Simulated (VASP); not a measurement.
Calculation: PBE GGA, VASP's PBE PAW potentials (set 64) (plane waves; VASP).

Input for VASP

KPOINTS:
```
Automatic mesh
0
Gamma
1 1 1
0 0 0
```

POSCAR:
```
Zr32O63
1
   10.3674804413     0.0000000000    -0.0163799211
    0.0000000000    10.5040182350     0.0000000000
   -1.7745291979     0.0000000000    10.5784995491
Zr O
32 63
Direct
  0.3619767281   0.4776947391   0.3948229199
  0.1380184794   0.0216886719   0.1048783659
  0.1386066890   0.2282668776   0.3551167844
  0.3615646433   0.2714384022   0.1455965942
  0.3611530579   0.4778611408   0.8951539888
  0.1372150052   0.0222186436   0.6055614337
  0.1383225599   0.2291123146   0.8549520797
  0.3612991472   0.2724231756   0.6456144099
  0.3631539759   0.9783469449   0.3954339817
  0.1370461298   0.5221379980   0.1054691293
  0.1373456634   0.7284997391   0.3569110021
  0.3612961459   0.7723775673   0.1460813776
  0.3612516157   0.9780237572   0.8954770836
  0.1401899180   0.5241297071   0.6042396447
  0.1375212677   0.7282264073   0.8536408077
  0.3596885418   0.7718535283   0.6456674279
  0.8627814932   0.4778184512   0.3965757722
  0.6380000005   0.0216784301   0.1045779865
  0.6388375699   0.2285607451   0.3546794880
  0.8618231655   0.2716991747   0.1454610294
  0.8614494121   0.4783778071   0.8948561572
  0.6375872620   0.0218213519   0.6049265468
  0.6381508884   0.2284117551   0.8547319961
  0.8614074547   0.2727438810   0.6447565596
  0.8613537895   0.9783685203   0.3953420350
  0.6379544418   0.5217936643   0.1047360208
  0.6384220715   0.7282859784   0.3548291278
  0.8613947567   0.7714713553   0.1452183120
  0.8613929682   0.9784346459   0.8954332321
  0.6381734383   0.5222705267   0.6048507037
  0.6370170856   0.7283542460   0.8539985014
  0.8614156549   0.7715932201   0.6457942877
  0.0348805942   0.0822367752   0.4219400860
  0.4655677525   0.4163412090   0.0780973809
  0.4646867867   0.3305392588   0.3289092925
  0.0341076261   0.1662170698   0.1724210446
  0.2752691938   0.1288913788   0.0120335474
  0.2245630199   0.3710566617   0.4885255138
  0.2240695766   0.3795191840   0.2380884281
  0.2755851280   0.1217436344   0.2618551906
  0.0340976523   0.0835491690   0.9219595482
  0.4644642893   0.4186618465   0.5788821010
  0.4660737001   0.3335243478   0.8281989491
  0.0344570615   0.1664799692   0.6720155610
  0.2745497020   0.1281866798   0.5121168386
  0.2240604816   0.3711535210   0.9890106363
  0.2251624001   0.3781491447   0.7396279686
  0.2752402876   0.1213155922   0.7622507067
  0.0364039178   0.5823927493   0.4223657771
  0.4651546824   0.9166135891   0.0783131455
  0.4660268440   0.8338065459   0.3276112098
  0.0328637170   0.6656369438   0.1716163252
  0.2748658456   0.6286311157   0.0129300301
  0.2299940274   0.8651621533   0.4885816341
  0.2249620714   0.8803409615   0.2383454525
  0.2758138322   0.6226517258   0.2682605096
  0.0341360581   0.5832473007   0.9221203389
  0.4660912384   0.9183021451   0.5785889533
  0.4640570613   0.8325057865   0.8295390999
  0.0328133628   0.6668432151   0.6731987277
  0.2236060401   0.8710040717   0.9887309841
  0.2226647848   0.8794840349   0.7388522375
  0.2770175588   0.6209034298   0.7583707504
  0.5345813428   0.0830775034   0.4216861013
  0.9659254691   0.4159980086   0.0771762985
  0.9663589616   0.3336870933   0.3270302082
  0.5346595697   0.1667370720   0.1716709051
  0.7755184441   0.1289719623   0.0117211938
  0.7216911975   0.3716149648   0.4882897097
  0.7245538036   0.3786884843   0.2385670179
  0.7760194499   0.1209894902   0.2612711742
  0.5341612419   0.0830869106   0.9218505953
  0.9641146935   0.4154155236   0.5762578153
  0.9654886633   0.3336542924   0.8272873008
  0.5343669670   0.1680447703   0.6718382998
  0.7752163672   0.1293622675   0.5114433040
  0.7246210760   0.3711248613   0.9887031659
  0.7241453466   0.3790966007   0.7386791311
  0.7749062114   0.1209481298   0.7619879286
  0.5327219088   0.5846905088   0.4227539499
  0.9653143010   0.9167392699   0.0783168881
  0.9631277884   0.8326726274   0.3285178959
  0.5334237312   0.6659478638   0.1726768832
  0.7747444643   0.6288544838   0.0114721467
  0.7243332337   0.8715179628   0.4882213244
  0.7234125562   0.8789188928   0.2380796262
  0.7748916266   0.6210364033   0.2615747348
  0.5336566248   0.5833607281   0.9222021397
  0.9657653671   0.9165637648   0.5779919027
  0.9652533569   0.8334503010   0.8285442094
  0.5331564137   0.6671736244   0.6709936486
  0.7755742008   0.6293155319   0.5108356116
  0.7239263473   0.8710804000   0.9884625839
  0.7236739839   0.8791345742   0.7387921081
  0.7748529747   0.6210415506   0.7617704405
```

### INCAR
```
! general
SYSTEM    =Zr32O63
PREC      =Normal
ENCUT     =400
LREAL     =Auto   ! projection in real space or not
LASPH     =.True.
ISYM      =0
NELECT    =763.0

! electronic loop
EDIFF     =1E-6
NELM      =100
NELMIN    =4
ALGO      =Fast   ! Davidson, then RMM-DIIS
LMAXMIX   =4   ! l cut-off of mixed one-centre charges

! smearing
ISMEAR    =0   ! Gaussian
SIGMA     =0.05   ! width (eV)

! functional
GGA       =PE   ! PBE

! spin
ISPIN     =2   ! spin-polarised
NUPDOWN   =1

! output
LWAVE     =.True.
LCHARG    =.False.
LORBIT    =11   ! lm-projected

! other
LHYPERFINE=.True.
```

POTCAR, in this order: Zr_sv O (PBE.64 set). Program: vasp_gam. Read from the step before: WAVECAR. The INCAR's line for the spin-polarised start is left out here.

Output

### OUTCAR
```
 ion  position               nearest neighbor table
   1  0.362  0.478  0.395-  35 2.07  80 2.08  56 2.13  42 2.17  38 2.18  39 2.27  30 3.37   4 3.44
                             8 3.45   3 3.48  11 3.49  14 3.51  10 3.59
   2  0.138  0.022  0.105-  36 2.06  81 2.08  55 2.15  41 2.17  37 2.18  40 2.27  61 2.28  29 3.37
                             3 3.45   7 3.45  12 3.47   4 3.48  13 3.51   9 3.60
   3  0.139  0.228  0.355-  33 2.07  66 2.08  38 2.16  36 2.17  40 2.18  45 2.27  39 2.29  20 3.37
                             2 3.45   6 3.45   1 3.48   9 3.49   4 3.51   8 3.58
   4  0.362  0.271  0.146-  34 2.07  67 2.08  37 2.16  35 2.17  39 2.19  46 2.27  40 2.28  19 3.37
                             1 3.44   5 3.45   2 3.48  10 3.49   3 3.51   7 3.59
   5  0.361  0.478  0.895-  43 2.06  88 2.08  34 2.17  63 2.18  46 2.18  47 2.25  53 2.30  26 3.37
                             8 3.44   4 3.45   7 3.47  15 3.48  10 3.53  14 3.58
   6  0.137  0.022  0.606-  44 2.05  89 2.07  62 2.16  33 2.17  45 2.18  48 2.27  54 2.37  25 3.36
                             7 3.45   3 3.45  16 3.48   8 3.49   9 3.54  13 3.59
   7  0.138  0.229  0.855-  41 2.07  74 2.08  46 2.16  44 2.18  48 2.18  47 2.27  37 2.27  24 3.37
                             6 3.45   2 3.45   5 3.47  13 3.49   8 3.51   4 3.59
   8  0.361  0.272  0.646-  42 2.07  75 2.08  43 2.17  47 2.17  45 2.17  38 2.26  48 2.29  23 3.37
                             5 3.44   1 3.45  14 3.48   6 3.49   7 3.51   3 3.58
   9  0.363  0.978  0.395-  51 2.06  64 2.07  58 2.17  40 2.17  54 2.19  55 2.27  45 2.30  22 3.35
                            12 3.44  16 3.46   3 3.49  11 3.50   6 3.54   2 3.60
  10  0.137  0.522  0.105-  52 2.05  65 2.07  39 2.16  57 2.17  53 2.18  46 2.29  56 2.32  21 3.36
                            11 3.46  15 3.46  12 3.49   4 3.49   5 3.53   1 3.59
  11  0.137  0.728  0.357-  49 2.05  82 2.09  54 2.13  56 2.16  52 2.20  55 2.32  28 3.37  14 3.41
                            10 3.46   1 3.49   9 3.50  12 3.53  16 3.57
  12  0.361  0.772  0.146-  50 2.06  83 2.08  51 2.16  53 2.17  55 2.17  61 2.27  56 2.32  27 3.37
                             9 3.44  13 3.45   2 3.47  10 3.49  11 3.53  15 3.61
  13  0.361  0.978  0.895-  59 2.06  72 2.08  48 2.16  50 2.17  61 2.19  62 2.27  37 2.29  18 3.37
                            16 3.44  12 3.45  15 3.48   7 3.49   2 3.51   6 3.59
  14  0.140  0.524  0.604-  60 2.08  73 2.13  49 2.15  47 2.19  63 2.24  38 2.29  17 3.37  11 3.41
                            15 3.43  16 3.44   8 3.48   1 3.51   5 3.58
  15  0.138  0.728  0.854-  57 2.07  90 2.08  60 2.15  61 2.17  63 2.21  62 2.28  53 2.29  32 3.35
                            14 3.43  10 3.46  13 3.48   5 3.48  16 3.49  12 3.61
  16  0.360  0.772  0.646-  91 2.09  58 2.09  59 2.18  62 2.18  54 2.20  63 2.25  31 3.36  14 3.44
                            13 3.44   9 3.46   6 3.48  15 3.49  11 3.57
  17  0.863  0.478  0.397-  66 2.07  49 2.09  73 2.14  87 2.18  69 2.20  70 2.28  92 2.29  14 3.37
                            24 3.43  20 3.45  19 3.48  27 3.49  30 3.52  26 3.61
  18  0.638  0.022  0.105-  67 2.06  50 2.08  86 2.16  72 2.17  68 2.18  71 2.27  93 2.28  13 3.37
                            23 3.45  19 3.45  28 3.48  20 3.48  29 3.51  25 3.59
  19  0.639  0.229  0.355-  64 2.07  35 2.08  69 2.15  67 2.18  71 2.19  76 2.26  70 2.28   4 3.37
                            18 3.45  22 3.45  25 3.48  17 3.48  20 3.51  24 3.58
  20  0.862  0.272  0.145-  65 2.06  36 2.08  68 2.16  66 2.16  70 2.18  77 2.27  71 2.28   3 3.37
                            17 3.45  21 3.45  18 3.48  26 3.48  19 3.51  23 3.59
  21  0.861  0.478  0.895-  74 2.06  57 2.08  95 2.16  65 2.17  77 2.18  78 2.26  84 2.29  10 3.36
                            24 3.44  20 3.45  23 3.48  31 3.49  26 3.52  30 3.58
  22  0.638  0.022  0.605-  58 2.06  75 2.07  94 2.16  64 2.17  76 2.19  79 2.27  85 2.29   9 3.35
                            23 3.45  19 3.45  32 3.49  24 3.49  25 3.52  29 3.59
  23  0.638  0.228  0.855-  72 2.07  43 2.08  77 2.16  75 2.17  79 2.18  68 2.27  78 2.28   8 3.37
                            22 3.45  18 3.45  29 3.48  21 3.48  24 3.52  20 3.59
  24  0.861  0.273  0.645-  73 2.04  44 2.09  76 2.16  74 2.17  78 2.18  69 2.28  79 2.30   7 3.37
                            17 3.43  21 3.44  30 3.48  22 3.49  23 3.52  19 3.58
  25  0.861  0.978  0.395-  82 2.05  33 2.08  71 2.16  89 2.17  85 2.18  86 2.28  76 2.29   6 3.36
                            28 3.45  32 3.45  19 3.48  27 3.48  22 3.52  18 3.59
  26  0.638  0.522  0.105-  83 2.06  34 2.08  70 2.17  88 2.17  84 2.18  87 2.27  77 2.29   5 3.37
                            27 3.45  31 3.45  28 3.48  20 3.48  21 3.52  17 3.61
  27  0.638  0.728  0.355-  80 2.07  51 2.08  85 2.16  83 2.17  87 2.18  92 2.26  86 2.28  12 3.37
                            30 3.45  26 3.45  25 3.48  17 3.49  28 3.51  32 3.59
  28  0.861  0.771  0.145-  81 2.06  52 2.08  84 2.16  82 2.17  86 2.19  93 2.27  87 2.29  11 3.37
                            29 3.45  25 3.45  26 3.48  18 3.48  27 3.51  31 3.60
  29  0.861  0.978  0.895-  90 2.06  41 2.08  79 2.16  81 2.17  93 2.18  94 2.27  68 2.28   2 3.37
                            32 3.45  28 3.45  23 3.48  31 3.49  18 3.51  22 3.59
  30  0.638  0.522  0.605-  91 2.06  42 2.08  78 2.17  80 2.17  92 2.19  95 2.26  69 2.28   1 3.37
                            31 3.44  27 3.45  32 3.47  24 3.48  17 3.52  21 3.58
  31  0.637  0.728  0.854-  88 2.07  59 2.08  93 2.17  91 2.17  95 2.18  84 2.28  94 2.28  16 3.36
                            30 3.44  26 3.45  21 3.49  29 3.49  32 3.51  28 3.60
  32  0.861  0.772  0.646-  60 2.07  89 2.07  92 2.17  90 2.17  94 2.19  85 2.28  95 2.29  15 3.35
                            29 3.45  25 3.45  30 3.47  22 3.49  31 3.51  27 3.59
  33  0.035  0.082  0.422-   3 2.07  25 2.08   6 2.17
  34  0.466  0.416  0.078-   4 2.07  26 2.08   5 2.17
  35  0.465  0.331  0.329-   1 2.07  19 2.08   4 2.17
  36  0.034  0.166  0.172-   2 2.06  20 2.08   3 2.17
  37  0.275  0.129  0.012-   4 2.16   2 2.18   7 2.27  13 2.29
  38  0.225  0.371  0.489-   3 2.16   1 2.18   8 2.26  14 2.29
  39  0.224  0.380  0.238-  10 2.16   4 2.19   1 2.27   3 2.29
  40  0.276  0.122  0.262-   9 2.17   3 2.18   2 2.27   4 2.28
  41  0.034  0.084  0.922-   7 2.07  29 2.08   2 2.17
  42  0.464  0.419  0.579-   8 2.07  30 2.08   1 2.17
...
```

### OSZICAR
```
       N       E                     dE             d eps       ncg     rms          rms(c)
DAV:   1    -0.901903854083E+03   -0.90190E+03   -0.82357E-05  2151   0.839E-03    0.498E-03
RMM:   2    -0.901903853650E+03    0.43244E-06   -0.51423E-06  1978   0.276E-03    0.267E-03
RMM:   3    -0.901903853808E+03   -0.15819E-06   -0.10527E-06  1395   0.135E-03    0.145E-03
RMM:   4    -0.901903853831E+03   -0.22948E-07   -0.32789E-07  1333   0.751E-04
   1 F= -.90190385E+03 E0= -.90190362E+03  d E =-.470056E-03  mag=     1.0000
```

### OUTCAR
```
------------------------ aborting loop because EDIFF is reached ----------------------------------------
  FORCE on cell =-STRESS in cart. coord.  units (eV):
  Direction    XX          YY          ZZ          XY          YZ          ZX
  --------------------------------------------------------------------------------------
  Total      -28.3610485    -24.3666623    -23.7158426     -0.2437657      0.8161668     -2.4652230
  in kB      -39.4543795    -33.8976023    -32.9922167     -0.3391138      1.1354078     -3.4294869
  external PRESSURE =     -35.4480662 kB  Pullay stress =       0.0000000 kB
  volume of cell :     1151.70
      direct lattice vectors                 reciprocal lattice vectors
    10.367480441  0.000000000 -0.016379921     0.096481021  0.000000000  0.016184563
     0.000000000 10.504018235  0.000000000     0.000000000  0.095201663  0.000000000
    -1.774529198  0.000000000 10.578499549     0.000149393  0.000000000  0.094556425
 POSITION                                       TOTAL-FORCE (eV/Angst)
 -----------------------------------------------------------------------------------
      3.05216      5.01771      4.17070        -0.002164      0.002225      0.008624
      1.24479      0.22782      1.10720        -0.007852      0.005584     -0.012117
      0.80684      2.39772      3.75433         0.001972     -0.012083     -0.017050
      3.49015      2.85119      1.53427         0.000841      0.000004     -0.001669
      2.15577      5.01946      9.46347         0.006402      0.004537     -0.003114
      0.34799      0.23339      6.40368         0.002621      0.005195     -0.003061
     -0.08308      2.40660      9.04184        -0.001669     -0.016331     -0.011866
      2.60010      2.86154      6.82371         0.008719     -0.001494      0.003871
      3.06328     10.27657      4.17715        -0.003106      0.014505      0.010824
      1.23367      5.48455      1.11346        -0.003621      0.003584     -0.006701
      0.79058      7.65217      3.77333         0.004841     -0.001336     -0.006640
      3.48651      8.11307      1.53940        -0.003371      0.008149     -0.019261
      2.15622     10.27318      9.46689        -0.006485      0.006295     -0.001705
      0.38118      5.50547      6.38965         0.015359      0.010164      0.007018
     -0.08906      7.64930      9.02799        -0.005916     -0.000514      0.001455
      2.58331      8.10756      6.82430        -0.005154     -0.008080      0.007367
      8.24113      5.01901      4.18104        -0.001224      0.009459      0.000262
      6.42888      0.22771      1.09583         0.007066      0.006362     -0.003476
      5.99375      2.40081      3.74151         0.019624      0.004234      0.001624
      8.67681      2.85393      1.52464        -0.010266     -0.006482     -0.003760
      7.34311      5.02489      9.45212        -0.007857     -0.004124      0.005188
      5.53671      0.22921      6.38877         0.004777     -0.000174      0.012257
      5.09927      2.39924      9.03133         0.007353     -0.001490     -0.005771
      7.78649      2.86491      6.80645         0.001735      0.006173      0.007788
      8.22852     10.27680      4.16802        -0.003328      0.000694      0.006452
      6.42812      5.48093      1.09750        -0.004554     -0.003928     -0.005438
      5.98917      7.64993      3.74310         0.018432     -0.002848      0.012101
      8.67280      8.10355      1.52208        -0.008223      0.000969     -0.003492
      7.34150     10.27750      9.45823         0.004225     -0.010378     -0.003108
      5.54293      5.48594      6.38796         0.007045      0.007429      0.005839
      5.08882      7.65065      9.02359        -0.006385     -0.008697      0.009225
      7.78473      8.10483      6.81742        -0.004582      0.011539     -0.000328
     -0.38712      0.86382      4.46292        -0.001495      0.004052      0.001934
      4.68818      4.37326      0.81853         0.003041     -0.005351      0.002342
      4.23397      3.47199      3.47176         0.005094      0.011127     -0.005353
      0.04764      1.74595      1.82340         0.003326     -0.001283      0.006439
      2.83249      1.35388      0.12279        -0.005626      0.011061      0.004378
      1.46125      3.89759      5.16419         0.003240      0.014958      0.003344
      1.90054      3.98648      2.51495         0.007823     -0.004947     -0.006636
      2.39245      1.27880      2.76552         0.004501     -0.001532      0.005142
     -1.28254      0.87760      9.75239        -0.004936      0.008700      0.007246
      3.78808      4.39763      6.11610        -0.000189     -0.002392     -0.015179
      3.36235      3.50335      8.75347        -0.002184      0.012580     -0.000983
     -0.83528      1.74871      7.10835        -0.001431     -0.003888     -0.002747
      1.93762      1.34648      5.41293         0.013072     -0.002384     -0.002251
      0.56791      3.89860     10.45858        -0.004659     -0.003453      0.006995
      1.02188      3.97209      7.82047         0.002530     -0.005525     -0.008778
      1.50091      1.27430      8.05896         0.000662     -0.008890     -0.002022
     -0.37208      6.11746      4.46740         0.014660     -0.006694      0.004473
      4.68351      9.62813      0.82082        -0.005201     -0.010688      0.001660
      4.25017      8.75832      3.45800         0.008946      0.010715     -0.003796
      0.03618      6.99186      1.81490        -0.000430     -0.009062      0.000784
      2.82672      6.60315      0.13228        -0.003121      0.000341      0.009315
      1.51746      9.08768      5.16469        -0.006002      0.017346      0.008238
      1.90934      9.24712      2.51765         0.000137     -0.003256     -0.002879
      2.38346      6.54035      2.83328         0.001638     -0.003675      0.006441
     -1.28242      6.12644      9.75409        -0.014905     -0.000110      0.015301
      3.80547      9.64586      6.11297        -0.002506     -0.004962     -0.011691
      3.33906      8.74466      8.76768        -0.003457     -0.007758     -0.000976
     -0.85442      7.00453      7.12089        -0.006304     -0.007366      0.006619
      0.56370      9.14904     10.45563         0.001276      0.002064      0.002266
      0.99736      9.23812      7.81230         0.003432     -0.007489     -0.002613
      1.52622      6.52198      8.01789        -0.017940      0.005203     -0.012643
      4.79397      0.87265      4.45205         0.002317      0.005608      0.002493
      9.87726      4.36965      0.80059         0.008961     -0.007633     -0.007625
      9.43838      3.50506      3.44366         0.015406     -0.004394     -0.007020
      5.23844      1.75141      1.80726        -0.011440      0.000747      0.004951
      8.01937      1.35472      0.11129        -0.010141     -0.003449     -0.002021
      6.61564      3.90345      5.15355        -0.006472     -0.008265     -0.006123
      7.08845      3.97775      2.51181         0.003248     -0.000693     -0.003417
      7.58173      1.27088      2.75115         0.001008     -0.002101     -0.003450
      3.90206      0.87275      9.74305        -0.007440     -0.000824      0.000331
      8.97285      4.36353      6.08015         0.008232     -0.005732     -0.014648
      8.54164      3.50471      8.73564         0.006406      0.006027     -0.006434
      4.34784      1.76515      7.09829         0.004445     -0.008044     -0.004529
      7.12947      1.35882      5.39760         0.007833     -0.009329      0.003527
      5.75801      3.89830     10.44713        -0.000060      0.005144      0.001486
      6.19676      3.98204      7.80226         0.002253     -0.000435     -0.001056
      6.68166      1.27044      8.04800         0.005050      0.001885     -0.001659
      4.77279      6.14160      4.46338        -0.010819     -0.002247     -0.000949
      9.86890      9.62945      0.81266         0.001332     -0.007635      0.005493
      9.40224      8.74641      3.45945         0.003950     -0.000494     -0.002258
      5.22384      6.99513      1.81792        -0.019416      0.007790      0.010430
      8.01179      6.60550      0.10867         0.003364      0.002908      0.003843
      6.64315      9.15444      5.15278         0.003626      0.001501     -0.003061
      7.07749      9.23218      2.50668         0.003179     -0.002462      0.003617
      7.56950      6.52338      2.75438        -0.005326      0.001672      0.004958
      3.89620      6.12763      9.74677        -0.012019      0.001942      0.003686
      8.98689      9.62760      6.09847         0.005106      0.000433     -0.006306
      8.53697      8.75458      8.74894        -0.001626      0.008687      0.006261
      4.33679      7.00800      7.08937        -0.007778     -0.003421      0.004230
      7.13426      6.61034      5.39117        -0.000928     -0.000978     -0.003657
      5.75124      9.14984     10.44459        -0.006245     -0.002209      0.005886
      6.19167      9.23445      7.80346        -0.003606      0.000894      0.007290
      6.68149      6.52343      8.04570        -0.000650     -0.001473      0.000021
 -----------------------------------------------------------------------------------
...
```
(Selected blocks of OUTCAR.)

At this cut-off the stress carries a Pulay error, which pulls relaxed volumes low. The cell is charged, with a uniform compensating background.  The supercell is sampled at Γ alone, which is coarse: total energies, pressure and levels can be off, energies of defects by several tenths of an eV. The run has a spin-polarised start.

The cell is a supercell of monoclinic ZrO2 (baddeleyite, P2_1/c), the stable phase at ambient conditions, with one oxygen vacancy in charge state -1.
